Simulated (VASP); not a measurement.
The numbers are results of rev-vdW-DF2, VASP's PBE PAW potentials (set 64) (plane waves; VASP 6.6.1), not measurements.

Input for VASP

### POSCAR
```
Y
1
    1.8097685057    -3.1346112711     0.0000000000
    1.8097685057     3.1346112711     0.0000000000
    0.0000000000    -0.0000000000     5.5755257832
Y
2
Direct
  0.3333330000   0.6666670000   0.2500000000
  0.6666670000   0.3333330000   0.7500000000
```

File KPOINTS:
```
k-points along high-symmetry lines
10
Line-mode
Reciprocal
  0.000000   0.000000   0.000000 ! GAMMA
 -0.000000   0.500000   0.000000 ! M

 -0.000000   0.500000   0.000000 ! M
 -0.333333   0.666667   0.000000 ! K

 -0.333333   0.666667   0.000000 ! K
  0.000000   0.000000   0.000000 ! GAMMA

  0.000000   0.000000   0.000000 ! GAMMA
  0.000000   0.000000   0.500000 ! A

  0.000000   0.000000   0.500000 ! A
 -0.000000   0.500000   0.500000 ! L

 -0.000000   0.500000   0.500000 ! L
 -0.333333   0.666667   0.500000 ! H

 -0.333333   0.666667   0.500000 ! H
  0.000000   0.000000   0.500000 ! A

 -0.000000   0.500000   0.500000 ! L
 -0.000000   0.500000   0.000000 ! M

 -0.333333   0.666667   0.500000 ! H
 -0.333333   0.666667   0.000000 ! K
```

**INCAR**
```
AGGAC  =  0.0
ALGO  =  Normal
EDIFF  =  1E-7
ENCUT  =  520
GGA  =  MK
ICHARG  =  11
ISMEAR  =  0
LASPH  =  .TRUE.
LCHARG  =  .FALSE.
LMAXMIX  =  4
LORBIT  =  11
LREAL  =  .FALSE.
LUSE_VDW  =  .TRUE.
LWAVE  =  .FALSE.
NELM  =  100
PARAM1  =  0.1234568
PARAM2  =  0.7114
PREC  =  Accurate
SIGMA  =  0.05
SYSTEM  =  Y
ZAB_VDW  =  -1.8867
```

POTCAR, in this order: Y_sv (PBE.64 set). Program: vasp_std. Read from the step before: CHGCAR.

Output

OSZICAR:
```
       N       E                     dE             d eps       ncg     rms          rms(c)
DAV:   1     0.951704868730E+02    0.95170E+02   -0.11756E+04  2700   0.140E+03
DAV:   2    -0.795405809203E+00   -0.95966E+02   -0.94799E+02  3337   0.293E+02
DAV:   3    -0.865067321317E+01   -0.78553E+01   -0.77286E+01  5083   0.493E+01
DAV:   4    -0.883153305952E+01   -0.18086E+00   -0.18068E+00  3135   0.842E+00
DAV:   5    -0.883684759813E+01   -0.53145E-02   -0.53139E-02  4028   0.105E+00
DAV:   6    -0.883691770339E+01   -0.70105E-04   -0.70105E-04  3254   0.119E-01
DAV:   7    -0.883691993064E+01   -0.22273E-05   -0.22269E-05  4202   0.176E-02
DAV:   8    -0.883691998773E+01   -0.57091E-07   -0.57463E-07  2862   0.232E-03
   1 F= -.88369200E+01 E0= -.88343200E+01  d E =-.520000E-02
```

**OUTCAR**
```
 val. band max:        3.1372605536   @ k =  -0.2593   0.6296   0.5000

 cond. band min:       3.1923336358   @ k =   0.0000   0.5000   0.5000



 k-point     1 :       0.0000    0.0000    0.0000
  band No.  band energies     occupation
      1     -39.4787      2.00000
      2     -39.3860      2.00000
      3     -19.8252      2.00000
      4     -19.2873      2.00000
      5     -19.2873      2.00000
      6     -19.1773      2.00000
      7     -19.1773      2.00000
      8     -19.1251      2.00000
      9      -1.6174      2.00000
     10       1.2105      2.00000
     11       4.2722      0.00000
     12       4.8300      0.00000
     13       4.8300      0.00000
     14       5.3087      0.00000
     15       5.5001      0.00000

 k-point     2 :       0.0000    0.0556    0.0000
  band No.  band energies     occupation
      1     -39.4769      2.00000
      2     -39.3855      2.00000
      3     -19.8190      2.00000
      4     -19.2994      2.00000
      5     -19.2916      2.00000
      6     -19.1902      2.00000
      7     -19.1786      2.00000
      8     -19.1283      2.00000
      9      -1.5493      2.00000
     10       1.2733      2.00000
     11       4.1868      0.00000
     12       4.6433      0.00000
     13       4.8929      0.00000
     14       5.4180      0.00000
     15       5.4630      0.00000

 k-point     3 :       0.0000    0.1111    0.0000
  band No.  band energies     occupation
      1     -39.4718      2.00000
      2     -39.3840      2.00000
      3     -19.8005      2.00000
      4     -19.3342      2.00000
      5     -19.3039      2.00000
      6     -19.2268      2.00000
      7     -19.1827      2.00000
      8     -19.1378      2.00000
      9      -1.3494      2.00000
     10       1.4527      2.00000
     11       3.9535      0.00000
     12       4.2917      0.00000
     13       5.0800      0.00000
     14       5.2266      0.00000
     15       5.5557      0.00000

...
```

The density is held fixed in this step, so its total energy and stress have no physical meaning.

The crystal is elemental Y in the hcp structure. It was relaxed first. It is a metal: bands cross the Fermi level, so the "val. band max" and "cond. band min" are not the edges of a gap. They are only the sampled levels next to the Fermi level of this step, which, like the occupations, comes from filling the k-points on the path alone and can differ from that of a full mesh.
